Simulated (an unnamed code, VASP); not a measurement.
**SnS2 (2H SnS2 monolayer): VASP beside the unnamed code**

One calculation is typed for both programs; each brings its own data sets. How far apart do they land? Of the first pair: The structure shown is the end of the unnamed-code relaxation below.

Program: the unnamed code. Level of theory: plane waves, with VASP 6.6.1 beside it; PBE. Results are calculated unless marked as measured.

## (1) The structure

The cell holds 3 atoms: 1 Sn and 2 S. Cell: a = 3.615 Å, b = 3.615 Å, c = 16.160 Å, α = 90.0°, β = 90.0°, γ = 120.0°. As first built, before any earlier steps moved the atoms or strained the cell (in the runner's words): own sheet built from covalent radii; start for a relaxation. Vacuum lies along c.

## (2) the unnamed code: relaxation, PBE

The unnamed code runs on its PAW soft_1 files.

This run makes the geometry at which the two programs are then compared.

The input, input.yaml:

```yaml
crystal:
  lattice:
    - [3.615391172, 0.0, 0.0]
    - [-1.807695586, 3.1310205996, 0.0]
    - [0.0, 0.0, 16.16]
  atoms:
    - { symbol: Sn, position: [0.0, 0.0, 0.5] }
    - { symbol: S, position: [0.3333333333, 0.6666666667, 0.59998416] }
    - { symbol: S, position: [0.3333333333, 0.6666666667, 0.40001584] }
kpoints:
  mp_grid: { grid: [8, 8, 1] }
scf:
  occupations: { method: fermi_dirac, width: 0.05 }
  max_iter: 100
  lower_state_search: "off"
hamiltonian:
  xc: pbe
  pseudopotentials: { kind: paw, paw: { folder: soft_1 } }
relax:
  adjacent_minimum: "off"
  f_tol: 0.01
  max_steps: 60
  cell: { fix: [c, alpha, beta] }
```

Started as:

```bash
$ dft run input.yaml --threads 4 --pin off --max-ram 10240MiB --backend cpu --events-out ev --progress --plain --runs-dir out
```

Numbers of over 12 decimals in the logs are rounded to 6 here.

Log:

```text
Engine: dft, aarch64-unknown-linux-gnu
Pseudopotentials: kind: paw
Pseudopotential: Sn, paw, valence charge 14, recommended cutoff 420 eV (normal), soft_1/Sn.paw
Pseudopotential: S, paw, valence charge 6, recommended cutoff 420 eV (normal), soft_1/S.paw
Functional definition: PBE
  parameter kappa = 0.804
  parameter beta = 0.066725
  exchange = pbe_x(kappa = kappa, mu = beta*pi^2/3)
  correlation = pbe_c(beta = beta)
Crystal: 3 atoms, lattice volume = 182.929 Å³
Basis set: ecut = 420 eV, 3535 PW (Γ), exchange–correlation on 50×50×240 points (8 copies of the dense FFT grid, shifted against one another)
Bands: 17, of which v1, the nominal top of the filled ones, is band 13 counted from 1 (12 counted from 0)
Symmetry: 12 space group operations
Space group: P-6m2 (ITA 187), of the structure as read, at distance tolerance 5.7e-5 Å
k-points: 10 of 64 (time reversal used)
Non-local potential: Sn, projectors of the file, l = 0: 2, l = 1: 2, l = 2: 2, l = 3: 1
Non-local potential: S, projectors of the file, l = 0: 2, l = 1: 2, l = 2: 1
PAW form: soft (Blöchl's): semilocal exchange-correlation on the pseudo side does not see the compensation charge
PAW one-centre angular grid: Sn, 590 points (default); XC on 64 Gauss nodes
PAW one-centre angular grid: S, 110 points (default); XC on 64 Gauss nodes
Initial density: superposition of atomic densities (neutral atoms: chi_scale 0, normalization atom)
Initial wavefunctions: pseudopotential atomic-orbital guess
Functional: x = pbe(κ = 0.804, μ = 0.219515), c = pbe(β = 0.066725)
SCF iter   1: F=—  HF=-7829.348613 eV  |F-HF|=—  |Δ(HF+E_count)|=         —  Δρ=2.56e-2  dr2=2.30e0  ethr=3.10e-3  ⟨swp⟩=10.5  Hψ=1299  notcnv=0
preconditioner: auto → none  [insulator: Δε(μ)=1.311 eV  Ē_g=15.120 eV  σ=0.050 eV  W_gap=1.00  n_scr=10 (ndim 8)  ℏωp=14.0 eV  f_vac=0.581  D(μ)=0.00/eV (n_scr^D=0)  ε∞_Penn≈1.9]
SCF iter   2: F=—  HF=-7828.905029 eV  |F-HF|=—  |Δ(HF+E_count)|=   4.44e-1  Δρ=1.38e-2  dr2=8.87e-1  ethr=3.10e-3  ⟨swp⟩=4.4  Hψ=554  notcnv=0
SCF iter   3: F=—  HF=-7828.710157 eV  |F-HF|=—  |Δ(HF+E_count)|=   1.95e-1  Δρ=6.38e-3  dr2=8.02e-2  ethr=3.10e-3  ⟨swp⟩=3.0  Hψ=337  notcnv=0
SCF iter   4: F=—  HF=-7828.699405 eV  |F-HF|=—  |Δ(HF+E_count)|=   1.08e-2  Δρ=2.61e-3  dr2=7.70e-3  ethr=3.08e-4  ⟨swp⟩=2.5  Hψ=279  notcnv=0
SCF iter   5: F=—  HF=-7828.699635 eV  |F-HF|=—  |Δ(HF+E_count)|=   2.30e-4  Δρ=3.36e-4  dr2=1.68e-4  ethr=2.96e-5  ⟨swp⟩=2.6  Hψ=233  notcnv=0
SCF iter   6: F=—  HF=-7828.699676 eV  |F-HF|=—  |Δ(HF+E_count)|=   4.11e-5  Δρ=7.50e-5  dr2=5.00e-6  ethr=6.45e-7  ⟨swp⟩=2.9  Hψ=323  notcnv=0
SCF iter   7: F=—  HF=-7828.699699 eV  |F-HF|=—  |Δ(HF+E_count)|=   2.24e-5  Δρ=1.14e-5  dr2=1.78e-7  ethr=1.92e-8  ⟨swp⟩=2.2  Hψ=259  notcnv=0
SCF iter   8: F=-7828.699699 eV  HF=-7828.699699 eV  |F-HF|=5.31e-10  |Δ(HF+E_count)|=   1.36e-7  Δρ=1.86e-6  dr2=4.17e-9  ethr=3.85e-10  ⟨swp⟩=5.9  Hψ=716  notcnv=0
SCF 1 converged in 8 iterations: F = -7828.699699 eV  dr2 = 4.17e-9
  greatest PAW one-centre occupation: 0.993 electrons in one spin orbital (limit 2), on the Sn atom at site 0 (counted from 0), in its partial waves of l = 2
relax step   1: F+E_penalty+E_count = -7828.69969871 eV  Δ(F+E_penalty+E_count) = +0.000e0 eV  max|allowed force component| = 1.120e-4 eV/Å  Δτ_max = 0.0000 Å  P = -0.008 GPa  Ω = 182.929 Å³  fix = [c, alpha, beta]  reactions: c -0.000 GPa  (8 SCF iters, dr2 threshold 1.00e-7 eV, accepted)
Initial density: handed on by an earlier stage of this run
Initial wavefunctions: pseudopotential atomic-orbital guess (no wavefunctions were taken with the density)
iter 1 solved again at ethr=1.51e-6 eV; its pass at ethr=3.10e-3 eV (dr2=3.93e-4 eV) is discarded
SCF iter   1: F=—  HF=-7828.699677 eV  |F-HF|=—  |Δ(HF+E_count)|=         —  Δρ=3.22e-6  dr2=1.71e-8  ethr=1.51e-6  ⟨swp⟩=3.9  Hψ=1826  notcnv=0
eigensolver tolerance schedule: the retry pair's looser diagonalisation over-reported the residual by 22929.36 of it (diagonalisation noise at an unbounded share of the residual, at the tolerance the schedule requests for it); recorded, not acted on — ethr = c·dr2/N_el stays at c = 1.0e-1
preconditioner: auto → none  [insulator: Δε(μ)=0.782 eV  Ē_g=15.428 eV  σ=0.050 eV  W_gap=1.00  n_scr=10 (ndim 8)  ℏωp=14.0 eV  f_vac=0.589  D(μ)=0.00/eV (n_scr^D=0)  ε∞_Penn≈1.8]
SCF iter   2: F=—  HF=-7828.699699 eV  |F-HF|=—  |Δ(HF+E_count)|=   2.17e-5  Δρ=2.55e-6  dr2=2.89e-8  ethr=6.59e-11  ⟨swp⟩=4.1  Hψ=507  notcnv=0
SCF iter   3: F=—  HF=-7828.699699 eV  |F-HF|=—  |Δ(HF+E_count)|=   7.82e-9  Δρ=1.00e-6  dr2=1.34e-9  ethr=6.59e-11  ⟨swp⟩=3.0  Hψ=302  notcnv=0
SCF iter   4: F=—  HF=-7828.699699 eV  |F-HF|=—  |Δ(HF+E_count)|=  2.00e-10  Δρ=4.97e-7  dr2=5.08e-10  ethr=5.14e-12  ⟨swp⟩=2.0  Hψ=300  notcnv=0
SCF iter   5: F=-7828.699699 eV  HF=-7828.699699 eV  |F-HF|=3.64e-12  |Δ(HF+E_count)|=  8.73e-11  Δρ=1.10e-7  dr2=2.47e-11  ethr=1.00e-12  ⟨swp⟩=7.0  Hψ=1125  notcnv=0
SCF 2 converged in 5 iterations: F = -7828.699699 eV  dr2 = 2.47e-11
relax step   2: F+E_penalty+E_count = -7828.69969871 eV  Δ(F+E_penalty+E_count) = -1.563e-9 eV  max|allowed force component| = 1.155e-4 eV/Å  Δτ_max = 0.0000 Å  P = -0.008 GPa  Ω = 182.929 Å³  fix = [c, alpha, beta]  reactions: c -0.000 GPa  stress off target by 1.19e-2 GPa on what of the cell is left free  SCF on the basis re-selected at this cell (its energy is not comparable with the rows above)  (5 SCF iters)
basis re-selected at this cell: Δ(F+E_penalty+E_count) = -1.563e-9 eV, ΔP = -0.000 GPa vs the last step (what re-selecting the basis moved, of the pressure what is left beyond the Pulay correction that the steps carried, after the strain that the cell walked since its last selection, with what the two solves' SCF thresholds leave and, on support functions, any second-order correction that the steps lacked; it is no m [...]
SCF converged after 5 iterations
Free energy (F): -7828.699699 eV
Harris-Foulkes:  -7828.699699 eV  (|F-HF|=3.64e-12)
Internal energy: -7828.699663 eV  (E = F + TS)
E sigma→0 (E₀):  -7828.699681 eV
Entropy (-TS):   -0.000035 eV (-0.012 meV/atom)
Fermi energy:    -1.078963 eV
--- Per-component energies (eV) ---
  E_band       = -332.680826
  E_kinetic    = 377.233364
  E_local      = -9245.638137  (includes V_loc(G=0)·N_el)
  E_nonlocal   = 214.199274
  E_hartree    = 4455.116806
  E_xc         = -301.330841
  E_vxc        = -242.692912  (∫ρ·V_xc dr)
  E_paw        = -5588.706374  (= ΣΔE_a)
  E_vpaw       = -346.016697  (= ΣTr[D̂ρ^β])
  E_aug_tail   = 0.000294  (compensation charges beyond the density's cutoff)
  E_ewald      = 2260.425951
  E_smearing   = -0.000035  (= −TS)
  E_closure    = 0.000000  (closes the sum)
  Σ components = -7828.699699   (vs F -7828.699699, Δ=0.00e0)
--- Forces (eV/Å), atoms counted from 1 ---
  atom   1  Sn    -0.00000000    -0.00000000     0.00000000
  atom   2  S      0.00000000     0.00000000    -0.00011555
  atom   3  S      0.00000000     0.00000000     0.00011555
  max |Σ_I F_I| component: 5.09e-17 eV/Å
--- Stress (GPa, compression-positive) ---
       -0.011852       0.000000       0.000000
        0.000000      -0.011852       0.000000
        0.000000       0.000000      -0.000394
  P = ⅓ Tr σ = -0.0080 GPa (-0.080 kbar)
--- Relaxed structure (1 steps of the walk, 1 accepted, 1 SCFs on fresh bases) ---
  F+E_penalty+E_count = -7828.69969871 eV   max|allowed force component| = 1.155e-4 eV/Å   (the final SCF, on the basis selected at the relaxed cell)
  cell:  # Å, volume = 182.9290 Å³
    - [3.615391, 0.0, 0.0]
    - [-1.807696, 3.131021, 0.0]
    - [0.0, 0.0, 16.16]
  atoms:
    - { symbol: Sn, position: [0.0, -2.8783559898885975e-17, 0.5] }
    - { symbol: S, position: [0.333333, 0.666667, 0.59998416] }
    - { symbol: S, position: [0.333333, 0.666667, 0.40001584] }
```

The job ended after 1.7 s (4 threads of Arm Neoverse V1, shared host; peak memory 0.4 GiB).

The column dr2 measures how far the density is from self-consistency, as an energy; F and HF (Harris–Foulkes) agree once it is small.

## (3) VASP: single point, PBE, cell relaxed in part, pair 1

The same cell, functional, mesh and smearing now go to VASP, with its own data sets.

Lines of VASP's logs that name or quote its potential files are left out.

The input, INCAR:

```
SYSTEM = SnS2
PREC = Accurate
ENCUT = 500
EDIFF = 1E-06
NELM = 120
ISMEAR = -1
SIGMA = 0.05
LREAL = .FALSE.
ALGO = Normal
GGA = PE
NBANDS = 19
LORBIT = 11
LWAVE = .FALSE.
LCHARG = .FALSE.
ISIF = 2
LASPH = .TRUE.
GGA_COMPAT = .FALSE.
EFERMI = MIDGAP
```

The input, POSCAR:

```
SnS2
1.0
    3.6153911720      0.0000000000      0.0000000000
   -1.8076955860      3.1310205996      0.0000000000
    0.0000000000      0.0000000000     16.1600000000
Sn S
1 2
Direct
    0.0000000000      0.0000000000      0.5000000000
    0.3333333333      0.6666666667      0.5999841600
    0.3333333333      0.6666666667      0.4000158400
```

The input, KPOINTS:

```
Automatic mesh
0
Gamma
8 8 1
0 0 0
```

PAW data sets: Sn_d and S (PBE family, release 64).

Started as:

```bash
$ mpirun -np 1 vasp_std
```

Log:

```text
[banner, memory and clock lines left out]
running    1 mpi-ranks, on    1 nodes
 distrk:  each k-point on    1 cores,    1 groups
 distr:  one band on    1 cores,    1 groups

 POSCAR found type information on POSCAR SnS
 POSCAR found :  2 types and       3 ions
 LDA part: xc-table for (Slater+PW92), standard interpolation
 POSCAR, INCAR and KPOINTS ok, starting setup
 FFT: planning ... GRIDC
 FFT: planning ... GRID_SOFT
 FFT: planning ... GRID
 WAVECAR not read
 entering main loop
       N       E                     dE             d eps       ncg     rms          rms(c)
DAV:   1     0.209294969735E+03    0.20929E+03   -0.11313E+04   380   0.117E+03
DAV:   2     0.114309276372E+02   -0.19786E+03   -0.19335E+03   504   0.270E+02
DAV:   3    -0.121920723999E+02   -0.23623E+02   -0.23400E+02   463   0.110E+02
DAV:   4    -0.129752421165E+02   -0.78317E+00   -0.78195E+00   509   0.236E+01
DAV:   5    -0.129967110031E+02   -0.21469E-01   -0.21468E-01   550   0.357E+00    0.794E+00
DAV:   6    -0.123869048746E+02    0.60981E+00   -0.14914E+00   568   0.119E+01    0.585E+00
DAV:   7    -0.123596738824E+02    0.27231E-01   -0.39621E-01   460   0.371E+00    0.123E+00
DAV:   8    -0.123551690292E+02    0.45049E-02   -0.47321E-02   522   0.194E+00    0.653E-01
DAV:   9    -0.123553761516E+02   -0.20712E-03   -0.35801E-03   429   0.421E-01    0.154E-01
DAV:  10    -0.123553974810E+02   -0.21329E-04   -0.53886E-04   566   0.185E-01    0.107E-01
DAV:  11    -0.123554826246E+02   -0.85144E-04   -0.12286E-04   426   0.650E-02    0.278E-02
DAV:  12    -0.123554964620E+02   -0.13837E-04   -0.74921E-06   500   0.220E-02    0.230E-02
DAV:  13    -0.123555192252E+02   -0.22763E-04   -0.77174E-06   465   0.190E-02    0.541E-03
DAV:  14    -0.123555210942E+02   -0.18690E-05   -0.10325E-06   330   0.709E-03    0.351E-03
DAV:  15    -0.123555321094E+02   -0.11015E-04   -0.39558E-07   334   0.357E-03    0.265E-03
DAV:  16    -0.123555427081E+02   -0.10599E-04   -0.19016E-07   353   0.191E-03    0.332E-03
DAV:  17    -0.123555460819E+02   -0.33738E-05   -0.95363E-08   355   0.155E-03    0.229E-03
DAV:  18    -0.123555475137E+02   -0.14318E-05   -0.85659E-08   302   0.156E-03    0.206E-03
DAV:  19    -0.123555476131E+02   -0.99403E-07   -0.26575E-08   358   0.110E-03
   1 F= -.12355548E+02 E0= -.12355530E+02  d E =-.354256E-04
```

Hardware: 1 MPI rank of AMD EPYC 9R14 (Zen 4), shared host.

From OUTCAR (step 3):

```text
ion  position               nearest neighbor table
   1  0.000  0.000  0.500-   2 2.64   3 2.64   2 2.64   3 2.64   2 2.64   3 2.64
   2  0.333  0.667  0.600-   1 2.64   1 2.64   1 2.64
   3  0.333  0.667  0.400-   1 2.64   1 2.64   1 2.64

  LATTYP: Found a hexagonal cell.
 ALAT       =     3.6153911720
 C/A-ratio  =     4.4697791280

 Subroutine GETGRP returns: Found 12 space group operations
 (whereof 12 operations were pure point group operations)

The static configuration has the point symmetry D_3h.

 Found     10 irreducible k-points:

   k-points           NKPTS =     10   k-points in BZ     NKDIM =     10   number of bands    NBANDS=     19

   dimension x,y,z NGX =    28 NGY =   28 NGZ =  120
   dimension x,y,z NGXF=    56 NGYF=   56 NGZF=  240

   ENCUT  =  500.0 eV  36.75 Ry    6.06 a.u.   6.59  6.59 29.46*2*pi/ulx,y,z

   NELECT =      26.0000    total number of electrons

 k-points in reciprocal lattice and weights: Automatic mesh
   0.00000000  0.00000000  0.00000000       0.016
   0.12500000  0.00000000  0.00000000       0.094
   0.25000000  0.00000000  0.00000000       0.094
   0.37500000  0.00000000  0.00000000       0.094
   0.50000000  0.00000000  0.00000000       0.047
   0.12500000  0.12500000  0.00000000       0.094
   0.25000000  0.12500000  0.00000000       0.188
   0.37500000  0.12500000  0.00000000       0.188
   0.25000000  0.25000000  0.00000000       0.094
   0.37500000  0.25000000  0.00000000       0.094

 average (electrostatic) potential at core
       1-109.1473       2 -92.8641       3 -92.8641

 E-fermi :  -1.7607

 k-point     1 :       0.0000    0.0000    0.0000
  band No.  band energies     occupation
    ...
      9      -3.5864      2.00000
     10      -2.9167      2.00000
     11      -2.9167      2.00000
     12      -2.1512      1.99919
     13      -2.1512      1.99919
     14      -1.0427      0.00000
     15       2.4330      0.00000
     16       2.8982      0.00000
     17       2.8982      0.00000
     18       3.6633      0.00000
    ...

 k-point     2 :       0.1250    0.0000    0.0000
  band No.  band energies     occupation
    ...
      9      -4.0071      2.00000
     10      -3.5756      2.00000
     11      -3.1904      2.00000
     12      -2.8129      2.00000
     13      -2.2535      1.99990
     14      -0.3783      0.00000
     15       2.2346      0.00000
     16       3.1034      0.00000
     17       3.1990      0.00000
     18       3.8825      0.00000
    ...

 k-point     3 :       0.2500    0.0000    0.0000
  band No.  band energies     occupation
    ...
      9      -5.3525      2.00000
     10      -4.4922      2.00000
     11      -3.7434      2.00000
     12      -2.9656      2.00000
     13      -2.4819      2.00000
     14      -0.3740      0.00000
     15       1.4792      0.00000
     16       3.5171      0.00000
     17       3.5858      0.00000
     18       4.3526      0.00000
    ...

  Total       -0.0541584     -0.0541584     -0.0582474      0.0000000     -0.0000000      0.0000000
  in kB       -0.4743449     -0.4743449     -0.5101582      0.0000000     -0.0000000      0.0000000
  external PRESSURE =      -0.4862827 kB  Pullay stress =       0.0000000 kB

  energy-cutoff  :      500.00
  volume of cell :      182.93
      direct lattice vectors                 reciprocal lattice vectors
     3.615391172  0.000000000  0.000000000     0.276595243  0.159692338  0.000000000
    -1.807695586  3.131020600  0.000000000     0.000000000  0.319384676  0.000000000
     0.000000000  0.000000000 16.160000000     0.000000000  0.000000000  0.061881188

 POSITION                                       TOTAL-FORCE (eV/Angst)
 -----------------------------------------------------------------------------------
      0.00000      0.00000      8.08000         0.000000      0.000000      0.000000
     -0.00000      2.08735      9.69574        -0.000000      0.000000     -0.009934
     -0.00000      2.08735      6.46426        -0.000000      0.000000      0.009934
 -----------------------------------------------------------------------------------
    total drift:                                0.000000     -0.000000     -0.000000

  FREE ENERGIE OF THE ION-ELECTRON SYSTEM (eV)
  ---------------------------------------------------
  free  energy   TOTEN  =       -12.3555476131 eV

  energy  without entropy=      -12.3555121875  energy(sigma->0) =      -12.35552990

 total charge
# of ion       s       p       d       tot
------------------------------------------
    1        1.040   0.974  10.101  12.114
    2        1.372   2.299   0.000   3.672
    3        1.372   2.299   0.000   3.672
--------------------------------------------------
tot          3.784   5.573  10.101  19.458

[... 3 further parts left out ...]
```

## (4) Comparison

Known differences besides the potentials themselves: the cutoff is 420 eV in the unnamed code and 500 eV in VASP; the unnamed code's pressure holds a Pulay correction, VASP's none. Total energies have different zeros and are not compared.

Both answers:

| quantity | unnamed code | VASP | difference |
| --- | --- | --- | --- |
| pressure (GPa) | -0.01 | -0.05 | +0.04 |
| gap on the k mesh (eV) | 0.782 | 0.781 | +0.001 |

The largest component of a force difference here is 10 meV/Å. A gap on the mesh is an upper bound, since the band edges may lie between its points. Where the cell holds vacuum, a pressure given here is an average over it and none of the material.

## (5) the unnamed code: relaxation, PBE

The two programs are compared at the cell with which this relaxation starts, whose forces are those of its first step.

The structure compared here is the start of the unnamed-code relaxation; VASP solves that cell, so the two are compared at the walk's first step.

input.yaml, the sections that differ from step 2:

```yaml
crystal:
  lattice:
    - [3.10856, 0.0, 0.0]
    - [-1.55428, 2.692092, 0.0]
    - [0.0, 0.0, 16.16]
  atoms:
    - { symbol: Sn, position: [0.0, 0.0, 0.5] }
    - { symbol: S, position: [0.33333333, 0.66666667, 0.59777989] }
    - { symbol: S, position: [0.33333333, 0.66666667, 0.40222011] }
kpoints:
  mp_grid: { grid: [6, 6, 1] }
relax:
  adjacent_minimum: "off"
  f_tol: 0.05
  max_steps: 40
  cell: { fix: [c, alpha, beta] }
# scf, hamiltonian: as in step 2
```

Started as:

```bash
$ dft run input.yaml --threads 4 --pin off --max-ram 10240MiB --backend cpu --events-out ev --progress --plain --runs-dir out
```

Log:

```text
[...]
Crystal: 3 atoms, lattice volume = 135.235 Å³
Basis set: ecut = 420 eV, 2635 PW (Γ), exchange–correlation on 48×48×240 points (8 copies of the dense FFT grid, shifted against one another)
Bands: 17, of which v1, the nominal top of the filled ones, is band 13 counted from 1 (12 counted from 0)
Symmetry: 12 space group operations
[...]
k-points: 7 of 36 (time reversal used)
[...]
P = ⅓ Tr σ = 0.0077 GPa (0.077 kbar)
--- Relaxed structure (7 steps of the walk, 7 accepted, 2 SCFs on fresh bases) ---
[...]
cell:  # Å, volume = 182.9290 Å³
    - [3.615391, 0.0, 0]
    - [-1.807696, 3.131021, 0]
    - [0, 0, 16.16]
  atoms:
    - { symbol: Sn, position: [3.7007434429898756e-17, 3.289549685743081e-17, 0.5] }
    - { symbol: S, position: [0.333333, 0.666667, 0.599984] }
    - { symbol: S, position: [0.333333, 0.666667, 0.400016] }
[key lines of the parts left out:]
SCF converged after 6 iterations
Free energy (F): -7828.689373 eV
Fermi energy:    -1.081765 eV
```

The job ended after 5.5 s (4 threads of Arm Neoverse V1, shared host; peak memory 0.4 GiB).

[end of part 1 of 2]

[Lines on the potential files, build, host, timing and source positions are cut from VASP's logs without a mark.]

[Logs are printed without paths, hosts, clocks, repeated set-up lines and the standing remarks that a program may print on its own settings, such as how far it seeks lower states.]

[Hosts, paths, dates, database ids (printed as entryN), source tags and the programs' standing remarks are cut or masked in the printed files.]

[VASP runs that did not converge can be left out without a line of their own.]
